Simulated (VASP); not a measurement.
OSZICAR of a VASP run on MoSe$_{2}$ (space group P6_3/mmc):

File OSZICAR:
```
       N       E                     dE             d eps       ncg     rms          rms(c)
DAV:   1     0.372583206820E+03    0.37258E+03   -0.25610E+04  1720   0.128E+03
DAV:   2    -0.216335034330E+02   -0.39422E+03   -0.38605E+03  1887   0.348E+02
DAV:   3    -0.413465577921E+02   -0.19713E+02   -0.19579E+02  1894   0.663E+01
DAV:   4    -0.417172472478E+02   -0.37069E+00   -0.36973E+00  1839   0.869E+00
DAV:   5    -0.417255231398E+02   -0.82759E-02   -0.82731E-02  1939   0.115E+00    0.254E+01
DAV:   6    -0.405194611751E+02    0.12061E+01   -0.16059E+01  1656   0.205E+01    0.763E+00
DAV:   7    -0.401575256995E+02    0.36194E+00   -0.10542E+01  1698   0.144E+01    0.686E+00
DAV:   8    -0.397932248049E+02    0.36430E+00   -0.16228E+00  1868   0.644E+00    0.171E+00
DAV:   9    -0.397991820589E+02   -0.59573E-02   -0.15681E-01  1978   0.185E+00    0.972E-01
DAV:  10    -0.397941572495E+02    0.50248E-02   -0.35122E-02  1827   0.104E+00    0.126E-01
DAV:  11    -0.397943836788E+02   -0.22643E-03   -0.10573E-03  1826   0.178E-01    0.547E-02
DAV:  12    -0.397943683587E+02    0.15320E-04   -0.24898E-04  1887   0.879E-02    0.134E-02
DAV:  13    -0.397943811121E+02   -0.12753E-04   -0.46243E-05  1782   0.379E-02    0.138E-02
DAV:  14    -0.397943812532E+02   -0.14110E-06   -0.83941E-06  1867   0.165E-02    0.215E-03
DAV:  15    -0.397943813151E+02   -0.61971E-07   -0.45617E-07  1707   0.275E-03
   1 F= -.42678311E+02 E0= -.42678311E+02  d E =0.000000E+00
```

Q: Which electronic solver shows in the log?

A: It is blocked Davidson (ALGO = Normal, or the opening steps of other solvers). The INCAR had ALGO = Normal.

Q: Can the final energy be trusted as converged?

A: The run converged. It stopped with EDIFF = 1E-7, NELM = 100 (PBE GGA with D3 dispersion (Becke-Johnson damping), plane waves, VASP's PBE PAW potentials (set 64)).

The structure comes from a measured MoSe2 entry (P6_3/mmc) of the Crystallography Open Database, whose conditions weren't checked. It was relaxed first.
